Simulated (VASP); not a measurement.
Output of a VASP run:

OSZICAR:
```
       N       E                     dE             d eps       ncg     rms          rms(c)
DAV:   1     0.998583547288E+02    0.99858E+02   -0.10377E+04  1020   0.128E+03
DAV:   2    -0.362672731806E+01   -0.10349E+03   -0.10115E+03  1220   0.258E+02
DAV:   3    -0.727522191421E+01   -0.36485E+01   -0.36430E+01  1088   0.455E+01
DAV:   4    -0.730009007379E+01   -0.24868E-01   -0.24867E-01  1214   0.444E+00
DAV:   5    -0.730043088078E+01   -0.34081E-03   -0.34081E-03  1130   0.487E-01    0.403E+00
DAV:   6    -0.703076555842E+01    0.26967E+00   -0.56800E-01  1106   0.486E+00    0.262E+00
DAV:   7    -0.701060723319E+01    0.20158E-01   -0.89204E-02  1040   0.174E+00    0.142E+00
DAV:   8    -0.700675373014E+01    0.38535E-02   -0.13102E-02  1094   0.904E-01    0.187E-01
DAV:   9    -0.700649873665E+01    0.25499E-03   -0.10177E-03  1094   0.220E-01    0.670E-02
DAV:  10    -0.700652221070E+01   -0.23474E-04   -0.15370E-04  1070   0.794E-02    0.234E-02
DAV:  11    -0.700651872283E+01    0.34879E-05   -0.12911E-05  1040   0.293E-02    0.131E-02
DAV:  12    -0.700651871980E+01    0.30268E-08   -0.20283E-06  1052   0.107E-02    0.503E-03
DAV:  13    -0.700651871201E+01    0.77964E-08   -0.14203E-07   666   0.271E-03
   1 F= -.70065187E+01 E0= -.70065187E+01  d E =0.000000E+00
```

### OUTCAR
```
------------------------ aborting loop because EDIFF is reached ----------------------------------------
  FORCE on cell =-STRESS in cart. coord.  units (eV):
  Direction    XX          YY          ZZ          XY          YZ          ZX
  --------------------------------------------------------------------------------------
  Total       -0.0131600     -0.0131600     -0.0131600      0.0000000      0.0000000     -0.0000000
  in kB       -0.4177684     -0.4177684     -0.4177684      0.0000000      0.0000000     -0.0000000
  external PRESSURE =      -0.4177684 kB  Pullay stress =       0.0000000 kB
  volume of cell :       50.47
      direct lattice vectors                 reciprocal lattice vectors
     3.695531002  0.000000000  0.000000000     0.270597108  0.000000000  0.000000000
     0.000000000  3.695531002  0.000000000     0.000000000  0.270597108  0.000000000
     0.000000000  0.000000000  3.695531002     0.000000000  0.000000000  0.270597108
  FREE ENERGIE OF THE ION-ELECTRON SYSTEM (eV)
  ---------------------------------------------------
  free  energy   TOTEN  =        -7.0065187120 eV

  energy  without entropy=       -7.0065187120  energy(sigma->0) =       -7.00651871

 total charge

# of ion       s       p       d       tot
------------------------------------------
    1        1.307   0.157   9.662  11.126
    2        1.603   3.471   0.000   5.074
--------------------------------------------------
tot          2.909   3.628   9.662  16.199
```
(Selected blocks of OUTCAR.)

File POSCAR:
```
TlCl
1
    3.6955310019     0.0000000000     0.0000000000
    0.0000000000     3.6955310019     0.0000000000
    0.0000000000     0.0000000000     3.6955310019
Tl Cl
1 1
Direct
  0.0000000000   0.0000000000   0.0000000000
  0.5000000000   0.5000000000   0.5000000000
```

Question: Write an INCAR and KPOINTS that could have produced this output.

Answer: One answer among several that fit: the input of the run itself, LDA (Ceperley-Alder, Perdew-Zunger), plane waves, VASP's LDA PAW potentials (set 64).

**KPOINTS**
```
Automatic mesh
0
Gamma
8 8 8
0 0 0
```

INCAR:
```
! general
SYSTEM  = TlCl
PREC    = Accurate
ENCUT   = 520
LREAL   = F
LASPH   = T

! electronic loop
EDIFF   = 1E-7
NELM    = 100
ALGO    = Normal
LMAXMIX = 4

! smearing
ISMEAR  = -5

! ions
ISIF    = 2

! output
LWAVE   = F
LCHARG  = T
LORBIT  = 11
NEDOS   = 601
```

POTCAR, in this order: Tl_d Cl (LDA.64 set). Program: vasp_std.

The compound is TlCl in the CsCl type structure. It was relaxed first, which changed the volume by -11 %.
